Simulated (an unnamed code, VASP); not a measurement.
## Cross-check of ZrSe2 (1T ZrSe2 monolayer) between VASP and the unnamed code

Wanted: the spread between two codes on one cell, functional and k mesh. Of the first pair: The structure shown is the start of the unnamed-code relaxation below; VASP solves that cell, so the two are compared at the walk's first step.

Method: plane waves, with VASP 6.6.1 beside it; PBE, in the unnamed code.

## 1. Set-up

The cell holds 3 atoms: 1 Zr and 2 Se. Cell: a = 4.047 Å, b = 4.047 Å, c = 16.400 Å, α = 90.0°, β = 90.0°, γ = 120.0°. As first built, before any earlier steps moved the atoms or strained the cell (in the runner's words): own sheet built from covalent radii; start for a relaxation. Vacuum lies along c.

## 2. The unnamed code: relaxation, PBE

The unnamed code runs on its default PAW (the set named soft_2) files.

The two programs are compared at the cell with which this relaxation starts, whose forces are those of its first step.

File input.yaml:

```yaml
crystal:
  lattice:
    - [4.0474, 0.0, 0.0]
    - [-2.0237, 3.505151, 0.0]
    - [0.0, 0.0, 16.4]
  atoms:
    - { symbol: Zr, position: [0.0, 0.0, 0.5] }
    - { symbol: Se, position: [0.33333333, 0.66666667, 0.60379114] }
    - { symbol: Se, position: [0.66666667, 0.33333333, 0.39620886] }
kpoints:
  mp_grid: { grid: [5, 5, 1] }
scf:
  occupations: { method: fermi_dirac, width: 0.05 }
  max_iter: 100
hamiltonian:
  xc: pbe
relax:
  adjacent_minimum: "off"
  f_tol: 0.05
  max_steps: 40
  cell: { fix: [c, alpha, beta] }
```

Started as:

```sh
> dft run input.yaml --threads 4 --pin off --max-ram 10240MiB --backend cpu --events-out ev --progress --plain --runs-dir out
```

Numbers of over 12 decimals in the logs are rounded to 6 here.

Log:

```text
Engine: dft, x86_64-unknown-linux-gnu
Pseudopotentials: kind: paw
Pseudopotential: Zr, paw, valence charge 12, recommended cutoff 420 eV (normal), Zr.paw
Pseudopotential: Se, paw, valence charge 16, recommended cutoff 420 eV (normal), Se.paw
Functional definition: PBE
  parameter kappa = 0.804
  parameter beta = 0.066725
  exchange = pbe_x(kappa = kappa, mu = beta*pi^2/3)
  correlation = pbe_c(beta = beta)
Crystal: 3 atoms, lattice volume = 232.663 Å³
Basis set: ecut = 420 eV, 4579 PW (Γ), exchange–correlation on 60×60×240 points (8 copies of the dense FFT grid, shifted against one another)
Bands: 27, of which v1, the nominal top of the filled ones, is band 22 counted from 1 (21 counted from 0)
Symmetry: 12 space group operations
Space group: P-3m1 (ITA 164), of the structure as read, at distance tolerance 6.2e-5 Å
k-points: 5 of 25
Non-local potential: Zr, projectors of the file, l = 0: 3, l = 1: 2, l = 2: 2, l = 3: 2
Non-local potential: Se, projectors of the file, l = 0: 2, l = 1: 2, l = 2: 3, l = 3: 1
PAW form: soft (Blöchl's): semilocal exchange-correlation on the pseudo side does not see the compensation charge
PAW one-centre angular grid: Zr, 590 points (default); XC on 64 Gauss nodes
PAW one-centre angular grid: Se, 590 points (default); XC on 64 Gauss nodes
Initial density: superposition of atomic densities (neutral atoms: chi_scale 0, normalization atom), corrected by the library's trained network
Initial wavefunctions: pseudopotential atomic-orbital guess
Functional: x = pbe(κ = 0.804, μ = 0.219515), c = pbe(β = 0.066725)
SCF iter   1: F=—  HF=-15125.395438 eV  |F-HF|=—  |Δ(HF+E_count)|=         —  Δρ=7.87e-4  dr2=1.55e-3  ethr=1.77e-3  ⟨swp⟩=7.0  Hψ=580  notcnv=0
preconditioner: auto → Resta (q_TF=auto, 2.067 Å⁻¹)  ε∞=3.1  [insulator: Δε(μ)=0.639 eV  Ē_g=6.727 eV  σ=0.050 eV  W_gap=1.00  n_scr=40 (ndim 8)  ℏωp=9.7 eV  f_vac=0.602  D(μ)=0.02/eV (n_scr^D=0)  ε∞_Penn≈3.1  vacuum switching on, ρ_ref=3.3e-3 e/Å³]
SCF iter   2: F=—  HF=-15125.395877 eV  |F-HF|=—  |Δ(HF+E_count)|=   4.39e-4  Δρ=4.28e-4  dr2=4.34e-4  ethr=3.52e-6  ⟨swp⟩=2.2  Hψ=288  notcnv=0
SCF iter   3: F=—  HF=-15125.396623 eV  |F-HF|=—  |Δ(HF+E_count)|=   7.46e-4  Δρ=2.36e-4  dr2=1.73e-4  ethr=9.86e-7  ⟨swp⟩=2.0  Hψ=166  notcnv=0
SCF iter   4: F=—  HF=-15125.397037 eV  |F-HF|=—  |Δ(HF+E_count)|=   4.14e-4  Δρ=3.37e-5  dr2=5.89e-6  ethr=3.93e-7  ⟨swp⟩=2.4  Hψ=176  notcnv=0
SCF iter   5: F=—  HF=-15125.397051 eV  |F-HF|=—  |Δ(HF+E_count)|=   1.43e-5  Δρ=1.13e-5  dr2=5.52e-7  ethr=1.34e-8  ⟨swp⟩=2.0  Hψ=240  notcnv=0
SCF iter   6: F=-15125.397051 eV  HF=-15125.397051 eV  |F-HF|=3.03e-7  |Δ(HF+E_count)|=   4.58e-7  Δρ=4.27e-6  dr2=7.65e-8  ethr=2.27e-10  ⟨swp⟩=5.0  Hψ=517  notcnv=0
SCF 1 converged in 6 iterations: F = -15125.397051 eV  dr2 = 7.65e-8
  greatest PAW one-centre occupation: 1.000 electrons in one spin orbital (limit 2), on the Se atom at site 2 (counted from 0), in its partial waves of l = 2
relax step   1: F+E_penalty+E_count = -15125.39705110 eV  Δ(F+E_penalty+E_count) = +0.000e0 eV  max|allowed force component| = 1.687e0 eV/Å  Δτ_max = 0.0000 Å  P = -4.038 GPa  Ω = 232.663 Å³  fix = [c, alpha, beta]  reactions: c -3.956 GPa  (6 SCF iters, dr2 threshold 1.00e-7 eV, accepted)
[...]
relax step   2: F+E_penalty+E_count = -15125.91853718 eV  Δ(F+E_penalty+E_count) = -5.215e-1 eV  max|allowed force component| = 7.923e-2 eV/Å  Δτ_max = 0.1950 Å  P = -1.242 GPa  Ω = 224.369 Å³  energy of the carried Pulay correction = +2.048e-4 eV  fix = [c, alpha, beta]  reactions: c -0.171 GPa  (7 SCF iters, dr2 threshold 3.00e-7 eV, accepted)
[...]
relax step   3: F+E_penalty+E_count = -15126.01504168 eV  Δ(F+E_penalty+E_count) = -9.650e-2 eV  max|allowed force component| = 2.012e-1 eV/Å  Δτ_max = 0.0423 Å  P = +0.286 GPa  Ω = 207.301 Å³  energy of the carried Pulay correction = +6.507e-4 eV  fix = [c, alpha, beta]  reactions: c +0.482 GPa  (7 SCF iters, dr2 threshold 3.00e-7 eV, accepted)
[...]
relax step   4: F+E_penalty+E_count = -15126.01916383 eV  Δ(F+E_penalty+E_count) = -4.122e-3 eV  max|allowed force component| = 4.677e-2 eV/Å  Δτ_max = 0.0303 Å  P = -0.051 GPa  Ω = 206.172 Å³  energy of the carried Pulay correction = +6.814e-4 eV  fix = [c, alpha, beta]  reactions: c -0.115 GPa  (6 SCF iters, dr2 threshold 3.00e-7 eV, accepted)
[...]
relax step   5: F+E_penalty+E_count = -15126.01847654 eV  Δ(F+E_penalty+E_count) = +6.873e-4 eV  max|allowed force component| = 4.643e-2 eV/Å  Δτ_max = 0.0000 Å  P = -0.051 GPa  Ω = 206.172 Å³  fix = [c, alpha, beta]  reactions: c -0.114 GPa  stress off target by 1.97e-2 GPa on what of the cell is left free  SCF on the basis re-selected at this cell (its energy is not comparable with the rows above)  (7 SCF iters)
basis re-selected at this cell: Δ(F+E_penalty+E_count) = +6.873e-4 eV, ΔP = -0.000 GPa vs the last step (what re-selecting the basis moved, of the pressure what is left beyond the Pulay correction that the steps carried, after the strain that the cell walked since its last selection, with what the two solves' SCF thresholds leave and, on support functions, any second-order correction that the steps lacked; it is no measure of the basis error at this ecutwfc). The dense FFT grid was sized anew with the basis: this SCF ran on 27×27×120 points, the steps before it on 30×30×120, so part of this shift can come from that change (see relax.cell in the input reference). [rest of the remark cut]
SCF converged after 7 iterations
Free energy (F): -15126.018477 eV
Harris-Foulkes:  -15126.018477 eV  (|F-HF|=5.46e-12)
Internal energy: -15126.017871 eV  (E = F + TS)
E sigma→0 (E₀):  -15126.018174 eV
Entropy (-TS):   -0.000606 eV (-0.202 meV/atom)
Fermi energy:    -0.021604 eV
--- Per-component energies (eV) ---
  E_band       = -1287.791533
  E_kinetic    = 568.947534
  E_local      = -24101.780110  (includes V_loc(G=0)·N_el)
  E_nonlocal   = -1114.242138
  E_hartree    = 11693.683570
  E_xc         = -370.591390
  E_vxc        = -387.799970  (∫ρ·V_xc dr)
  E_paw        = -6775.225818  (= ΣΔE_a)
  E_vpaw       = 359.717302  (= ΣTr[D̂ρ^β])
  E_aug_tail   = -0.001174  (compensation charges beyond the density's cutoff)
  E_ewald      = 4973.191655
  E_smearing   = -0.000606  (= −TS)
  E_closure    = 0.000000  (closes the sum)
  Σ components = -15126.018477   (vs F -15126.018477, Δ=0.00e0)
--- Forces (eV/Å), atoms counted from 1 ---
  atom   1  Zr     0.00000000     0.00000000     0.00000000
  atom   2  Se    -0.00000000    -0.00000000    -0.04643421
  atom   3  Se     0.00000000     0.00000000     0.04643421
  max |Σ_I F_I| component: 6.94e-18 eV/Å
--- Stress (GPa, compression-positive) ---
       -0.019684       0.000000       0.000000
        0.000000      -0.019684       0.000000
        0.000000       0.000000      -0.113920
  P = ⅓ Tr σ = -0.0511 GPa (-0.511 kbar)
--- Relaxed structure (4 steps of the walk, 4 accepted, 1 SCFs on fresh bases) ---
  F+E_penalty+E_count = -15126.01847654 eV   max|allowed force component| = 4.643e-2 eV/Å   (the final SCF, on the basis selected at the relaxed cell)
  cell:  # Å, volume = 206.1720 Å³
    - [3.810023, 0.0, 0]
    - [-1.905012, 3.299577, 0]
    - [0, 0, 16.4]
  atoms:
    - { symbol: Zr, position: [0, 0, 0.5] }
    - { symbol: Se, position: [0.333333, 0.666667, 0.596329] }
    - { symbol: Se, position: [0.666667, 0.333333, 0.403671] }
```

It took 2.9 s on 4 threads of Intel Xeon Platinum 8488C (Sapphire Rapids), shared host; peak memory 0.56 GiB.

The column dr2 measures how far the density is from self-consistency, as an energy; F and HF (Harris–Foulkes) agree once it is small.

## 3. VASP: single point, PBE, start cell, pair 1

The same cell, functional, mesh and smearing now go to VASP, with its own data sets.

Lines of VASP's logs that name or quote its potential files are left out.

File INCAR:

```
SYSTEM = ZrSe2
PREC = Accurate
ENCUT = 400
EDIFF = 1E-06
NELM = 120
ISMEAR = -1
SIGMA = 0.05
LREAL = .FALSE.
ALGO = Normal
GGA = PE
NBANDS = 18
LASPH = .TRUE.
LORBIT = 11
LWAVE = .FALSE.
LCHARG = .FALSE.
ISIF = 2
GGA_COMPAT = .FALSE.
EFERMI = MIDGAP
```

File POSCAR:

```
ZrSe2
1.0
    4.0474000000      0.0000000000      0.0000000000
   -2.0237000000      3.5051510000      0.0000000000
    0.0000000000      0.0000000000     16.4000000000
Zr Se
1 2
Direct
    0.0000000000      0.0000000000      0.5000000000
    0.3333332858      0.6666665716      0.6037911585
    0.6666667142      0.3333334284      0.3962088415
```

File KPOINTS:

```
Automatic mesh
0
Gamma
5 5 1
0 0 0
```

The projector-augmented-wave data sets are Zr_sv and Se (PBE family, release 64).

Started as:

```sh
> mpirun -np 1 vasp_std
```

Log:

```text
[banner, memory and clock lines left out]
running    1 mpi-ranks, on    1 nodes
 distrk:  each k-point on    1 cores,    1 groups
 distr:  one band on    1 cores,    1 groups

 POSCAR found type information on POSCAR ZrSe
 POSCAR found :  2 types and       3 ions
 LDA part: xc-table for (Slater+PW92), standard interpolation
 POSCAR, INCAR and KPOINTS ok, starting setup
 FFT: planning ... GRIDC
 FFT: planning ... GRID_SOFT
 FFT: planning ... GRID
 WAVECAR not read
 entering main loop
       N       E                     dE             d eps       ncg     rms          rms(c)
DAV:   1     0.131633663178E+03    0.13163E+03   -0.92899E+03   220   0.839E+02
DAV:   2    -0.654386024195E+01   -0.13818E+03   -0.13547E+03   230   0.213E+02
DAV:   3    -0.211640924722E+02   -0.14620E+02   -0.14583E+02   332   0.565E+01
DAV:   4    -0.214291755386E+02   -0.26508E+00   -0.26442E+00   256   0.823E+00
DAV:   5    -0.214450747335E+02   -0.15899E-01   -0.15886E-01   296   0.131E+00    0.919E+00
DAV:   6    -0.189955067722E+02    0.24496E+01   -0.97379E+00   208   0.143E+01    0.368E+00
DAV:   7    -0.189473494536E+02    0.48157E-01   -0.63804E-01   222   0.400E+00    0.199E+00
DAV:   8    -0.189359336568E+02    0.11416E-01   -0.14243E-01   216   0.221E+00    0.545E-01
DAV:   9    -0.189359777400E+02   -0.44083E-04   -0.22047E-02   270   0.887E-01    0.281E-01
DAV:  10    -0.189359522956E+02    0.25444E-04   -0.41179E-03   256   0.393E-01    0.114E-01
DAV:  11    -0.189356541861E+02    0.29811E-03   -0.94259E-04   228   0.153E-01    0.324E-02
DAV:  12    -0.189356147388E+02    0.39447E-04   -0.14075E-04   248   0.591E-02    0.182E-02
DAV:  13    -0.189356437215E+02   -0.28983E-04   -0.12357E-04   202   0.373E-02    0.102E-02
DAV:  14    -0.189357002770E+02   -0.56555E-04   -0.38838E-05   204   0.248E-02    0.114E-02
DAV:  15    -0.189357267997E+02   -0.26523E-04   -0.26410E-06   232   0.792E-03    0.585E-03
DAV:  16    -0.189357717459E+02   -0.44946E-04   -0.42880E-06   232   0.777E-03    0.352E-03
DAV:  17    -0.189358068930E+02   -0.35147E-04   -0.25015E-06   184   0.737E-03    0.282E-03
DAV:  18    -0.189358222213E+02   -0.15328E-04   -0.68202E-07   176   0.383E-03    0.343E-04
DAV:  19    -0.189358272651E+02   -0.50438E-05   -0.26691E-07   150   0.145E-03    0.714E-04
DAV:  20    -0.189358277668E+02   -0.50170E-06   -0.26438E-08   120   0.708E-04
   1 F= -.18935828E+02 E0= -.18935670E+02  d E =-.315112E-03
```

(Part 1 of 2 ends here.)

[Lines on the potential files, build, host, timing and source positions are cut from VASP's logs without a mark.]

[Logs are printed without paths, hosts, clocks, repeated set-up lines and the standing remarks that a program may print on its own settings, such as how far it seeks lower states.]

[Hosts, paths, dates, database ids (printed as entryN), source tags and the programs' standing remarks are cut or masked in the printed files.]

[VASP runs that did not converge can be left out without a line of their own.]
